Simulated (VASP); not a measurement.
Here is the system:

```
CELL_PARAMETERS angstrom
     11.99952     0.00000     0.00000
      0.00000    11.99952     0.00000
      0.00000     0.00000    11.99952
ATOMIC_POSITIONS crystal
  In 0.50000 0.00000 0.00000
  In 0.75000 0.25000 0.00000
  In 0.75000 0.00000 0.25000
  In 0.00000 0.00000 0.00000
  In 0.25000 0.25000 0.00000
  In 0.50000 0.50000 0.00000
  In 0.75000 0.75000 0.00000
  In 0.25000 0.00000 0.25000
  In 0.50172 0.25419 0.25117
  In 0.75000 0.50000 0.25000
  In 0.50000 0.00000 0.50000
  In 0.75000 0.25000 0.50000
  In 0.75000 0.00000 0.75000
  In 0.00000 0.50000 0.00000
  In 0.25000 0.75000 0.00000
  In 0.00000 0.25000 0.25000
  In 0.24965 0.50037 0.25065
  In 0.50000 0.75000 0.25000
  In 0.00000 0.00000 0.50000
  In 0.24593 0.24669 0.49783
  In 0.49822 0.50034 0.49671
  In 0.75000 0.75000 0.50000
  In 0.25000 0.00000 0.75000
  In 0.50000 0.25000 0.75000
  In 0.75000 0.50000 0.75000
  In 0.00000 0.75000 0.25000
  In 0.00000 0.50000 0.50000
  In 0.25000 0.75000 0.50000
  In 0.00000 0.25000 0.75000
  In 0.25000 0.50000 0.75000
  In 0.50000 0.75000 0.75000
  In 0.00000 0.75000 0.75000
  P  0.62500 0.12500 0.12500
  P  0.87500 0.37500 0.12500
  P  0.87500 0.12500 0.37500
  P  0.12500 0.12500 0.12500
  P  0.37733 0.37542 0.12209
  P  0.62500 0.62500 0.12500
  P  0.87500 0.87500 0.12500
  P  0.37790 0.12590 0.37462
  P  0.62090 0.37193 0.37624
  P  0.87500 0.62500 0.37500
  P  0.62500 0.12500 0.62500
  P  0.87500 0.37500 0.62500
  P  0.87500 0.12500 0.87500
  P  0.12500 0.62500 0.12500
  P  0.37500 0.87500 0.12500
  P  0.12557 0.37509 0.37506
  P  0.37104 0.62243 0.37298
  P  0.62500 0.87500 0.37500
  P  0.12500 0.12500 0.62500
  P  0.37802 0.37083 0.62180
  P  0.62500 0.62500 0.62500
  P  0.87500 0.87500 0.62500
  P  0.37500 0.12500 0.87500
  P  0.62500 0.37500 0.87500
  P  0.87500 0.62500 0.87500
  P  0.12500 0.87500 0.37500
  P  0.12500 0.62500 0.62500
  P  0.37500 0.87500 0.62500
  P  0.12500 0.37500 0.87500
  P  0.37500 0.62500 0.87500
  P  0.62500 0.87500 0.87500
  P  0.12500 0.87500 0.87500
  H  0.37315 0.37346 0.37727
```
Cell charge +2.

Calculation: PBE GGA, VASP's PBE PAW potentials (set 64) (plane waves; VASP). Run with PREC = Normal, LREAL = Auto, ISYM = 0, NELECT = 255.0, EDIFF = 1E-5, 400 eV cut-off, 1×1×1 Γ-centred mesh, Gaussian smearing of 0.050 eV, potentials In P H. Starting moments (MAGMOM): 65*0.0154. The cell's moment is fixed (NUPDOWN = 1).

The cell is charged, with a uniform compensating background. The supercell is sampled at Γ alone, which is coarse: total energies, pressure and levels can be off, energies of defects by several tenths of an eV.

### Question
The ions are relaxed. Predict the relaxed structure.

### Answer

```
CELL_PARAMETERS angstrom
     11.99952     0.00000     0.00000
      0.00000    11.99952     0.00000
      0.00000     0.00000    11.99952
ATOMIC_POSITIONS crystal
  In 0.50098 0.00094 0.00087
  In 0.74894 0.24905 0.00091
  In 0.74885 0.00105 0.24906
  In 0.00032 0.00017 0.00029
  In 0.24971 0.24956 0.99793
  In 0.50052 0.50042 0.99767
  In 0.74998 0.74994 0.00049
  In 0.24961 0.99778 0.24931
  In 0.49178 0.25817 0.25794
  In 0.75200 0.50043 0.24954
  In 0.50045 0.99786 0.50023
  In 0.75194 0.24958 0.50037
  In 0.74992 0.99970 0.75015
  In 0.00078 0.50097 0.00076
  In 0.24908 0.74882 0.00065
  In 0.99768 0.24937 0.24935
  In 0.25762 0.49177 0.25768
  In 0.50025 0.75177 0.24947
  In 0.00077 0.00075 0.50101
  In 0.25808 0.25796 0.49129
  In 0.49127 0.49149 0.49145
  In 0.74891 0.74875 0.50093
  In 0.24891 0.00088 0.74896
  In 0.50039 0.24946 0.75178
  In 0.74879 0.50105 0.74862
  In 0.00107 0.74902 0.24884
  In 0.99808 0.50037 0.50032
  In 0.24942 0.75196 0.50020
  In 0.00102 0.24882 0.74892
  In 0.24954 0.50018 0.75188
  In 0.50097 0.74894 0.74872
  In 0.00020 0.74954 0.74998
  P  0.62132 0.12857 0.12849
  P  0.87482 0.37500 0.12339
  P  0.87479 0.12344 0.37503
  P  0.12552 0.12542 0.12525
  P  0.37503 0.37512 0.11953
  P  0.62467 0.62453 0.12523
  P  0.87504 0.87527 0.12508
  P  0.37510 0.11951 0.37473
  P  0.63014 0.37493 0.37490
  P  0.87508 0.62640 0.37486
  P  0.62492 0.12504 0.62455
  P  0.87506 0.37497 0.62636
  P  0.87506 0.12480 0.87519
  P  0.12841 0.62143 0.12819
  P  0.37496 0.87474 0.12326
  P  0.11952 0.37482 0.37477
  P  0.37451 0.63002 0.37459
  P  0.62642 0.87473 0.37481
  P  0.12849 0.12837 0.62128
  P  0.37465 0.37446 0.63012
  P  0.62095 0.62110 0.62097
  P  0.87484 0.87453 0.62506
  P  0.37497 0.12342 0.87486
  P  0.62649 0.37489 0.87465
  P  0.87459 0.62497 0.87479
  P  0.12342 0.87507 0.37479
  P  0.12539 0.62458 0.62461
  P  0.37491 0.87498 0.62626
  P  0.12349 0.37484 0.87488
  P  0.37506 0.62631 0.87453
  P  0.62489 0.87463 0.87515
  P  0.12484 0.87488 0.87506
  H  0.37429 0.37439 0.37564
```
Cell charge +2. The cell ends with 1.00 μB, on the first 30 sites 0.00 0.00 0.00 0.00 0.00 0.00 0.00 0.00 0.01 0.00 0.00 0.00 0.00 0.00 0.00 0.00 0.01 0.00 0.00 0.01 0.01 0.00 0.00 0.00 0.00 0.00 0.00 0.00 0.00 0.00 μB.

### Question
How much energy does the relaxation gain?

### Answer
The energy (σ→0) changes by -5.3 meV/atom, in 13 ionic steps.

```tsv
step	E(σ→0) (eV)	max force (eV/Å)	pressure (GPa)	volume (Å³)
1	-271.0462	1.001	-1.28	1727.79
2	-271.2101	0.505	-1.31	1727.79
3	-271.2473	0.354	-1.33	1727.79
4	-271.2861	0.268	-1.34	1727.79
5	-271.3275	0.260	-1.37	1727.79
6	-271.3629	0.107	-1.38	1727.79
7	-271.3669	0.323	-1.46	1727.79
8	-271.3763	0.153	-1.42	1727.79
9	-271.3909	0.065	-1.47	1727.79
10	-271.3909	0.066	-1.48	1727.79
11	-271.3932	0.036	-1.48	1727.79
12	-271.3933	0.039	-1.48	1727.79
13	-271.3939	0.023	-1.48	1727.79
```

The cell is a supercell with a defect, built from InP (zinc blende): H_i, charge +2.
